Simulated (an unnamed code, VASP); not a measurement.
# ZrS2 (1T-ZrS2 bilayer, AB) in two plane-wave programs

One calculation is typed for both programs; each brings its own data sets. How far apart do they land? The structure shown is the end of the unnamed-code relaxation below.

Program: the unnamed code. Level of theory: plane waves, with VASP 6.6.1 beside it; PBE with D3(BJ). Results are calculated unless marked as measured.

## Step 1: Starting point

The cell holds 6 atoms: 4 S and 2 Zr. Its edges and angles: a = 3.646 Å, b = 3.646 Å, c = 49.602 Å, α = 90.0°, β = 90.0°, γ = 120.0°. Vacuum lies along c.

## Step 2: unnamed code: relaxation, PBE with D3(BJ)

The unnamed code runs on its default PAW (the set named soft_2) files.

This run makes the geometry at which the two programs are then compared.

The input, input.yaml:

```yaml
crystal:
  lattice:
    - [3.68, 0.0, 0.0]
    - [-1.84, 3.1869734859, 0.0]
    - [0.0, 0.0, 49.6016082617]
  atoms:
    - { symbol: S, position: [0.6666666667, 0.3333333333, 0.4062368279] }
    - { symbol: Zr, position: [0.0, 0.0, 0.4379979365] }
    - { symbol: S, position: [0.3333333333, 0.6666666667, 0.4697590451] }
    - { symbol: S, position: [0.0, 0.0, 0.5302409549] }
    - { symbol: Zr, position: [0.3333333333, 0.6666666667, 0.5620020635] }
    - { symbol: S, position: [0.6666666667, 0.3333333333, 0.5937631721] }
  periodic: [true, true, false]
kpoints:
  mp_grid: { grid: [12, 12, 1] }
hamiltonian:
  xc: pbe
  dispersion: d3bj
scf:
  occupations: { method: fermi_dirac, width: 0.05 }
  convergence: { dr2_threshold: 1.0e-09 }
relax:
  f_tol: 0.004
  max_steps: 90
  cell: {}
output:
  write_potential: true
  write_density: true
  volumetric_format: npy
```

Started as:

```bash
$ dft run input.yaml --threads 4 --pin off --max-ram 8192MiB --backend cpu --events-out ev --progress --plain --runs-dir out
```

Numbers of over 12 decimals in the logs are rounded to 6 here.

The log of the run:

```text
Warning: relax.cell: scf.convergence.dr2_threshold = 1e-9 eV is looser than the 1.61051307907e-10 eV advised for a relaxation that steers and ends on the stress (1e-10 eV for each atom of the cell: 6, times the square of relax.cell.stress_2d_tol = 0.05 N/m over 19.3 Å (the atoms' height at the walk's start and 5 Å past either face), 2.590e-2 GPa, over a crystal's default 0.05). What an SCF threshold leaves in a stress goes as its square root, and in the free energy as the threshold itself, and one threshold admits the most on a small cell: [figures from the program's tests cut] Set scf.convergence.dr2_threshold to 1.61051307907e-10 eV or tighter. [rest of the remark cut]
Engine: dft, x86_64-unknown-linux-gnu
Pseudopotentials: kind: paw
Pseudopotential: S, paw, valence charge 6, recommended cutoff 420 eV (normal), S.paw
Pseudopotential: Zr, paw, valence charge 12, recommended cutoff 420 eV (normal), Zr.paw
Functional definition: PBE
  parameter kappa = 0.804
  parameter beta = 0.066725
  exchange = pbe_x(kappa = kappa, mu = beta*pi^2/3)
  correlation = pbe_c(beta = beta)
Crystal: 6 atoms, lattice volume = 581.731 Å³
Basis set: ecut = 420 eV, 11349 PW (Γ), exchange–correlation on 50×50×720 points (8 copies of the dense FFT grid, shifted against one another)
Bands: 30, of which v1, the nominal top of the filled ones, is band 24 counted from 1 (23 counted from 0)
Symmetry: 12 space group operations
Space group: P-3m1 (ITA 164), of the structure as read, at distance tolerance 8.3e-5 Å
k-points: 19 of 144
Non-local potential: S, projectors of the file, l = 0: 2, l = 1: 2, l = 2: 2
Non-local potential: Zr, projectors of the file, l = 0: 3, l = 1: 2, l = 2: 2, l = 3: 2
PAW form: soft (Blöchl's): semilocal exchange-correlation on the pseudo side does not see the compensation charge
PAW one-centre angular grid: S, 110 points (default); XC on 64 Gauss nodes
PAW one-centre angular grid: Zr, 590 points (default); XC on 64 Gauss nodes
Initial density: superposition of atomic densities (neutral atoms: chi_scale 0, normalization atom), corrected by the library's trained network
Initial wavefunctions: pseudopotential atomic-orbital guess
Functional: x = pbe(κ = 0.804, μ = 0.219515), c = pbe(β = 0.066725)
SCF iter   1: F=—  HF=-11986.603840 eV  |F-HF|=—  |Δ(HF+E_count)|=         —  Δρ=6.00e-4  dr2=8.90e-3  ethr=1.77e-3  ⟨swp⟩=10.3  Hψ=3569  notcnv=0
preconditioner: auto → Resta (q_TF=auto, 1.800 Å⁻¹)  ε∞=2.6  [insulator: Δε(μ)=0.671 eV  Ē_g=6.883 eV  σ=0.050 eV  W_gap=1.00  n_scr=28 (ndim 8)  ℏωp=8.7 eV  f_vac=0.738  D(μ)=0.00/eV (n_scr^D=0)  ε∞_Penn≈2.6  vacuum switching on, ρ_ref=3.4e-3 e/Å³]
SCF iter   2: F=—  HF=-11986.603956 eV  |F-HF|=—  |Δ(HF+E_count)|=   1.16e-4  Δρ=5.04e-4  dr2=7.63e-3  ethr=1.85e-5  ⟨swp⟩=3.4  Hψ=1446  notcnv=0  defer=8
SCF iter   3: F=—  HF=-11986.603443 eV  |F-HF|=—  |Δ(HF+E_count)|=   5.13e-4  Δρ=2.34e-4  dr2=7.32e-4  ethr=1.59e-5  ⟨swp⟩=2.0  Hψ=711  notcnv=0  defer=8
SCF iter   4: F=—  HF=-11986.604115 eV  |F-HF|=—  |Δ(HF+E_count)|=   6.73e-4  Δρ=8.31e-5  dr2=1.01e-4  ethr=1.52e-6  ⟨swp⟩=3.1  Hψ=1076  notcnv=0  defer=8
SCF iter   5: F=—  HF=-11986.604277 eV  |F-HF|=—  |Δ(HF+E_count)|=   1.62e-4  Δρ=4.05e-5  dr2=2.46e-5  ethr=2.11e-7  ⟨swp⟩=3.1  Hψ=1113  notcnv=0  defer=8
SCF iter   6: F=—  HF=-11986.604332 eV  |F-HF|=—  |Δ(HF+E_count)|=   5.47e-5  Δρ=1.40e-5  dr2=1.77e-6  ethr=5.12e-8  ⟨swp⟩=3.0  Hψ=1029  notcnv=0  defer=8
SCF iter   7: F=—  HF=-11986.604392 eV  |F-HF|=—  |Δ(HF+E_count)|=   5.96e-5  Δρ=5.16e-6  dr2=1.72e-7  ethr=3.70e-9  ⟨swp⟩=2.8  Hψ=1111  notcnv=0  defer=8
SCF iter   8: F=—  HF=-11986.604392 eV  |F-HF|=—  |Δ(HF+E_count)|=   7.18e-7  Δρ=7.48e-7  dr2=3.71e-9  ethr=3.58e-10  ⟨swp⟩=3.3  Hψ=1152  notcnv=0  defer=8
SCF iter   9: F=-11986.604392 eV  HF=-11986.604392 eV  |F-HF|=4.06e-9  |Δ(HF+E_count)|=   1.39e-9  Δρ=2.79e-7  dr2=3.54e-10  ethr=2.08e-12  ⟨swp⟩=12.1  Hψ=4756  notcnv=0
SCF 1 converged in 9 iterations: F = -11986.604392 eV  dr2 = 3.54e-10
  greatest PAW one-centre occupation: 0.995 electrons in one spin orbital (limit 2), on the Zr atom at site 4 (counted from 0), in its partial waves of l = 0
relax step   1: F+E_penalty+E_count = -11986.60439233 eV  Δ(F+E_penalty+E_count) = +0.000e0 eV  max|allowed force component| = 1.369e0 eV/Å  Δτ_max = 0.0000 Å  P = -7.465 N/m  Ω = 581.731 Å³  fix = [c, alpha, beta]  reactions: c +0.000 N/m  (9 SCF iters, accepted)
[...]
relax step   6: F+E_penalty+E_count = -11986.99608191 eV  Δ(F+E_penalty+E_count) = -9.687e-5 eV  max|allowed force component| = 1.531e-3 eV/Å  Δτ_max = 0.0059 Å  P = -0.028 N/m  Ω = 570.925 Å³  energy of the carried Pulay correction = +2.173e-4 eV  fix = [c, alpha, beta]  reactions: c -0.000 N/m  (7 SCF iters, accepted)
[...]
relax step   7: F+E_penalty+E_count = -11986.99583800 eV  Δ(F+E_penalty+E_count) = +2.439e-4 eV  max|allowed force component| = 1.553e-3 eV/Å  Δτ_max = 0.0000 Å  P = -0.027 N/m  Ω = 570.925 Å³  fix = [c, alpha, beta]  reactions: c -0.000 N/m  stress off target by 2.66e-2 N/m on what of the cell is left free  SCF on the basis re-selected at this cell (its energy is not comparable with the rows above)  (5 SCF iters)
basis re-selected at this cell: Δ(F+E_penalty+E_count) = +2.439e-4 eV, ΔP = +0.002 N/m vs the last step (what re-selecting the basis moved, of the pressure what is left beyond the Pulay correction that the steps carried, after the strain that the cell walked since its last selection, with what the two solves' SCF thresholds leave and, on support functions, any second-order correction that the steps lacked; it is no m [...]
WARN: The output density's exchange-correlation potential varies sharply where the density is thin. Do not read a vacuum level from v_tot or v_xc, or from such a field of the output density. On a cell that repeats whose density bears no net charge and no dipole along the vacuum's axis use v_es (v_loc + v_h of the components); under efield.dipole_correction with no amplitude use v_es + v_field, which holds any externa [...]
SCF converged after 5 iterations
Free energy (F): -11986.995838 eV
Harris-Foulkes:  -11986.995838 eV  (|F-HF|=9.28e-11)
Internal energy: -11986.995833 eV  (E = F + TS)
E sigma→0 (E₀):  -11986.995835 eV
Entropy (-TS):   -0.000005 eV (-0.001 meV/atom)
Fermi energy:    -5.930965 eV
--- Per-component energies (eV) ---
  E_band       = -970.947345
  E_kinetic    = 1094.106813
  E_local      = -161015.473280  (includes V_loc(G=0)·N_el)
  E_nonlocal   = 269.243149
  E_hartree    = 79796.902523
  E_xc         = -713.963923
  E_vxc        = -734.199423  (∫ρ·V_xc dr)
  E_paw        = -8307.694244  (= ΣΔE_a)
  E_vpaw       = -178.432080  (= ΣTr[D̂ρ^β])
  E_aug_tail   = 0.000054  (compensation charges beyond the density's cutoff)
  E_ewald      = 76891.653520
  E_disp       = -1.770446  (pairwise vdW)
  E_smearing   = -0.000005  (= −TS)
  E_closure    = -0.000000  (closes the sum)
  Σ components = -11986.995838   (vs F -11986.995838, Δ=0.00e0)
--- Forces (eV/Å), atoms counted from 1 ---
  atom   1  S     -0.00000000    -0.00000000     0.00056279
  atom   2  Zr    -0.00000000     0.00000000     0.00155328
  atom   3  S     -0.00000000     0.00000000    -0.00132991
  atom   4  S     -0.00000000    -0.00000000     0.00132991
  atom   5  Zr    -0.00000000    -0.00000000    -0.00155328
  atom   6  S     -0.00000000     0.00000000    -0.00056279
  max |Σ_I F_I| component: 7.46e-17 eV/Å
--- 2D stress c σ (N/m, compression-positive) ---
       -0.026574      -0.000000      -0.000000
       -0.000000      -0.026574      -0.000000
       -0.000000      -0.000000      -0.000000
  P = ½ c Tr σ = -0.0266 N/m
--- Band table (eV; the first three rows and the last of 19) ---
  k-point 0: bands = [... 20 lower, -6.4613, -6.4613, -6.3823, -6.3823, -4.7330, -4.7330, -4.7191, -4.7191, ... 2 higher]
  k-point 1: bands = [... 20 lower, -6.8520, -6.6695, -6.6525, -6.5841, -4.6779, -4.6364, -4.4925, -4.4583, ... 2 higher]
  k-point 2: bands = [... 20 lower, -7.0577, -7.0415, -6.9484, -6.5896, -4.7820, -4.6662, -4.0115, -3.9630, ... 2 higher]
  k-point 18: bands = [... 20 lower, -8.2608, -8.2436, -7.8054, -7.8054, -3.9700, -3.9700, -3.3143, -3.2278, ... 2 higher]
  the weakly bound empty levels are not read free of the cell's end (no_gap_told)
--- Relaxed structure (6 steps of the walk, 6 accepted, 1 SCFs on fresh bases) ---
  F+E_penalty+E_count = -11986.99583800 eV   max|allowed force component| = 1.553e-3 eV/Å   (the final SCF, on the basis selected at the relaxed cell)
  cell:  # Å, volume = 570.9250 Å³
    - [3.645662, 0.0, 0]
    - [-1.822831, 3.157236, 0]
    - [0, 0, 49.6016082617]
  atoms:
    - { symbol: S, position: [0.666667, 0.333333, 0.411191] }
    - { symbol: Zr, position: [0, 0, 0.440614] }
    - { symbol: S, position: [0.333333, 0.666667, 0.469958] }
    - { symbol: S, position: [0, 0, 0.530042] }
    - { symbol: Zr, position: [0.333333, 0.666667, 0.559386] }
    - { symbol: S, position: [0.666667, 0.333333, 0.588809] }
```

Elapsed: 2.1 min, on 4 threads of Intel Xeon at 2.50GHz (Skylake/Cascade Lake), shared host; peak memory 1.2 GiB.

In the SCF lines HF is the Harris–Foulkes energy and dr2 the Hartree energy of the density residual, in eV; the loop may stop once dr2 is under the threshold and the program's other checks hold. Hψ counts applications of the Hamiltonian.

## Step 3: VASP: single point, PBE with D3(BJ)

The same cell, functional, mesh and smearing now go to VASP, with its own data sets.

Lines of VASP's logs that name or quote its potential files are left out.

The input, INCAR:

```
SYSTEM = ZrS2
PREC = Accurate
ENCUT = 400
EDIFF = 1E-06
NELM = 120
ISMEAR = -1
SIGMA = 0.05
LREAL = .FALSE.
ALGO = Normal
GGA = PE
IVDW = 12
NBANDS = 30
LASPH = .TRUE.
LORBIT = 11
LWAVE = .FALSE.
LCHARG = .FALSE.
ISIF = 2
LDIPOL = .TRUE.
IDIPOL = 3
DIPOL = 0.5 0.5 0.5
LVHAR = .TRUE.
GGA_COMPAT = .FALSE.
EFERMI = MIDGAP
NELMDL = -8
KPAR = 2
```

The input, POSCAR:

```
ZrS2
1.0
    3.6456615827      0.0000000000      0.0000000000
   -1.8228307914      3.1572355443      0.0000000000
    0.0000000000      0.0000000000     49.6016082617
S Zr
4 2
Direct
    0.6666666667      0.3333333333      0.4111907925
    0.3333333333      0.6666666667      0.4699576718
    0.0000000000      0.0000000000      0.5300423282
    0.6666666667      0.3333333333      0.5888092075
    0.0000000000      0.0000000000      0.4406141950
    0.3333333333      0.6666666667      0.5593858050
```

The input, KPOINTS:

```
Automatic mesh
0
Gamma
12 12 1
0 0 0
```

PAW data sets: S and Zr_sv (PBE family, release 64).

Started as:

```bash
$ mpirun -np 2 vasp_std
```

The log of the run:

```text
[banner, memory and clock lines left out]
running    2 mpi-ranks, on    1 nodes
 distrk:  each k-point on    1 cores,    2 groups
 distr:  one band on    1 cores,    1 groups

 POSCAR found type information on POSCAR S Zr
 POSCAR found :  2 types and       6 ions
 LDA part: xc-table for (Slater+PW92), standard interpolation
 POSCAR, INCAR and KPOINTS ok, starting setup
 FFT: planning ... GRIDC
 FFT: planning ... GRID_SOFT
 FFT: planning ... GRID
 WAVECAR not read
 entering main loop
       N       E                     dE             d eps       ncg     rms          rms(c)
DAV:   1     0.419837363390E+03    0.41984E+03   -0.17523E+04  1412   0.980E+02
DAV:   2     0.126908236533E+02   -0.40715E+03   -0.39761E+03  1630   0.267E+02
DAV:   3    -0.433445346523E+02   -0.56035E+02   -0.55429E+02  1630   0.952E+01
DAV:   4    -0.468789497428E+02   -0.35344E+01   -0.35224E+01  1784   0.223E+01
DAV:   5    -0.470077817329E+02   -0.12883E+00   -0.12876E+00  1676   0.372E+00
DAV:   6    -0.470105892895E+02   -0.28076E-02   -0.28067E-02  1654   0.629E-01
DAV:   7    -0.470106745778E+02   -0.85288E-04   -0.85283E-04  1692   0.107E-01
DAV:   8    -0.470106788345E+02   -0.42566E-05   -0.42565E-05  1732   0.221E-02    0.229E+01
DAV:   9    -0.428819777437E+02    0.41287E+01   -0.14145E+01  1248   0.175E+01    0.114E+01
DAV:  10    -0.427874744284E+02    0.94503E-01   -0.17895E+00  1780   0.565E+00    0.443E+00
DAV:  11    -0.428020770658E+02   -0.14603E-01   -0.14737E-01  1390   0.208E+00    0.111E+00
DAV:  12    -0.428012521355E+02    0.82493E-03   -0.17158E-02  1608   0.720E-01    0.671E-01
DAV:  13    -0.428005813772E+02    0.67076E-03   -0.40466E-03  1544   0.372E-01    0.285E-01
DAV:  14    -0.428004792245E+02    0.10215E-03   -0.33333E-04  1422   0.122E-01    0.766E-02
[...]
DAV:  21    -0.428008015051E+02   -0.52542E-04   -0.16780E-06   880   0.413E-03    0.290E-03
DAV:  22    -0.428008210732E+02   -0.19568E-04   -0.47902E-07   736   0.250E-03    0.334E-03
DAV:  23    -0.428008358360E+02   -0.14763E-04   -0.27410E-07   734   0.166E-03    0.264E-03
DAV:  24    -0.428008534233E+02   -0.17587E-04   -0.50901E-07   768   0.186E-03    0.207E-03
DAV:  25    -0.428008575871E+02   -0.41638E-05   -0.10663E-07   654   0.110E-03    0.469E-04
DAV:  26    -0.428008615531E+02   -0.39660E-05   -0.14007E-07   708   0.873E-04    0.936E-04
DAV:  27    -0.428008626533E+02   -0.11002E-05   -0.37799E-08   600   0.618E-04    0.378E-04
DAV:  28    -0.428008636384E+02   -0.98507E-06   -0.31368E-08   624   0.473E-04
   1 F= -.44571301E+02 E0= -.44571298E+02  d E =-.532357E-05
```

OUTCAR, selected parts (step 3):

```text
ion  position               nearest neighbor table
   1  0.667  0.333  0.411-   5 2.56   5 2.56   5 2.56
   2  0.333  0.667  0.470-   5 2.56   5 2.56   5 2.56
   3  0.000  0.000  0.530-   6 2.56   6 2.56   6 2.56
   4  0.667  0.333  0.589-   6 2.56   6 2.56   6 2.56
   5  0.000  0.000  0.441-   2 2.56   2 2.56   2 2.56   1 2.56   1 2.56   1 2.56
   6  0.333  0.667  0.559-   3 2.56   3 2.56   3 2.56   4 2.56   4 2.56   4 2.56

  LATTYP: Found a hexagonal cell.
 ALAT       =     3.6456615827
 C/A-ratio  =    13.6056534970

 Subroutine GETGRP returns: Found 12 space group operations
 (whereof  6 operations were pure point group operations)

The static configuration has the point symmetry C_3v.
 The point group associated with its full space group is D_3d.

 Found     19 irreducible k-points:

   k-points           NKPTS =     19   k-points in BZ     NKDIM =     19   number of bands    NBANDS=     30

   dimension x,y,z NGX =    24 NGY =   24 NGZ =  324
   dimension x,y,z NGXF=    48 NGYF=   48 NGZF=  648

   ENCUT  =  400.0 eV  29.40 Ry    5.42 a.u.   5.95  5.95 80.89*2*pi/ulx,y,z

   NELECT =      48.0000    total number of electrons

 k-points in reciprocal lattice and weights: Automatic mesh
   0.00000000  0.00000000  0.00000000       0.007
   0.08333333 -0.00000000  0.00000000       0.042
   0.16666667  0.00000000  0.00000000       0.042
   0.25000000  0.00000000  0.00000000       0.042
   0.33333333  0.00000000  0.00000000       0.042
   0.41666667 -0.00000000  0.00000000       0.042
   0.50000000  0.00000000  0.00000000       0.021
   0.08333333  0.08333333  0.00000000       0.042
   0.16666667  0.08333333  0.00000000       0.083
[...]
0.33333333  0.25000000  0.00000000       0.083
   0.33333333  0.33333333  0.00000000       0.014

 dipolmoment           0.000000      0.000000      0.000000 electrons x Angstroem

 average (electrostatic) potential at core
       1 -94.1225       2 -94.1491       3 -94.1491       4 -94.1225       5 -87.5990
       6 -87.5990

 E-fermi :  -3.3161

 k-point     1 :       0.0000    0.0000    0.0000
  band No.  band energies     occupation
    ...
     20      -4.1610      2.00000
     21      -3.8448      1.99995
     22      -3.8448      1.99995
     23      -3.7656      1.99975
     24      -3.7656      1.99975
     25      -2.1122      0.00000
     26      -2.1122      0.00000
     27      -2.0983      0.00000
     28      -2.0983      0.00000
     29      -1.2295      0.00000
    ...

 k-point     2 :       0.0833   -0.0000    0.0000
  band No.  band energies     occupation
    ...
     20      -4.3506      2.00000
     21      -4.2349      2.00000
     22      -4.0527      2.00000
     23      -4.0383      2.00000
     24      -3.9670      2.00000
     25      -2.0580      0.00000
     26      -2.0165      0.00000
     27      -1.8720      0.00000
     28      -1.8377      0.00000
     29      -1.1443      0.00000
    ...

 k-point     3 :       0.1667    0.0000    0.0000
  band No.  band energies     occupation
    ...
     20      -5.1932      2.00000
     21      -4.4422      2.00000
     22      -4.4244      2.00000
     23      -4.3309      2.00000
     24      -3.9784      2.00000
     25      -2.1641      0.00000
     26      -2.0485      0.00000
     27      -1.3910      0.00000
     28      -1.3424      0.00000
     29      -0.9124      0.00000
    ...

 Edisp (eV)   -1.77044

  Total      -0.08370    -0.08370    -0.03503     0.00000     0.00000     0.00000
  in kB      -0.23488    -0.23488    -0.09830     0.00000     0.00000     0.00000
  external pressure =       -0.19 kB  Pullay stress =        0.00 kB

  energy-cutoff  :      400.00
  volume of cell :      570.93
      direct lattice vectors                 reciprocal lattice vectors
     3.645661583  0.000000000  0.000000000     0.274298636  0.158366391  0.000000000
    -1.822830791  3.157235544  0.000000000     0.000000000  0.316732783  0.000000000
     0.000000000  0.000000000 49.601608262     0.000000000  0.000000000  0.020160637

 POSITION                                       TOTAL-FORCE (eV/Angst)
 -----------------------------------------------------------------------------------
      1.82283      1.05241     20.39572         0.000000      0.000000     -0.009830
     -0.00000      2.10482     23.31066         0.000000     -0.000000      0.008714
      0.00000      0.00000     26.29095        -0.000000      0.000000     -0.008714
      1.82283      1.05241     29.20588        -0.000000     -0.000000      0.009830
      0.00000      0.00000     21.85517         0.000000     -0.000000      0.001538
     -0.00000      2.10482     27.74644        -0.000000     -0.000000     -0.001538
 -----------------------------------------------------------------------------------
    total drift:                                0.000000     -0.000000      0.000000

  FREE ENERGIE OF THE ION-ELECTRON SYSTEM (eV)
  ---------------------------------------------------
  free  energy   TOTEN  =       -44.5713010154 eV

  energy  without entropy=      -44.5712956918  energy(sigma->0) =      -44.57129835

 vacuum level on the upper side and lower side of the slab         2.605         2.605

 total charge
# of ion       s       p       d       tot
------------------------------------------
    1        1.345   2.415   0.000   3.760
    2        1.347   2.416   0.000   3.762
    3        1.347   2.416   0.000   3.762
    4        1.345   2.415   0.000   3.760
    5        2.174   6.025   1.445   9.644
    6        2.174   6.025   1.445   9.644
--------------------------------------------------
tot          9.730  21.711   2.891  34.332

[... 3 further parts left out ...]
```

## Step 4: Differences

Known differences besides the potentials themselves: the unnamed code cuts the interaction across the vacuum, VASP repeats the sheet with a dipole correction (LDIPOL); the cutoff is 420 eV in the unnamed code and 400 eV in VASP. Total energies have different zeros and are not compared.

Compared:

```csv
quantity,unnamed code,VASP,difference
gap on the k mesh (eV),0.932,0.929,+0.003
```

The largest component of a force difference here is 10 meV/Å. A gap on the mesh is an upper bound, since the band edges may lie between its points. Where the cell holds vacuum, a pressure given here is an average over it and none of the material.

## Step 5: Summary of results

```yaml
difference_in_gap_on_the_k_mesh_single_point_pbe_with_d3_bj: 0.0034 eV
```

In words: The difference in gap on the k mesh is 0.0034 eV (single point, PBE with D3(BJ)), within the 0.08 eV picked in this series as the mark of a large difference. How closely two codes agree says nothing of how well the functional describes the real material.

[Lines on the potential files, build, host, timing and source positions are cut from VASP's logs without a mark.]

[Logs are printed without paths, hosts, clocks, repeated set-up lines and the standing remarks that a program may print on its own settings, such as how far it seeks lower states.]

[Hosts, paths, dates, database ids (printed as entryN), source tags and the programs' standing remarks are cut or masked in the printed files.]

[VASP runs that did not converge can be left out without a line of their own.]
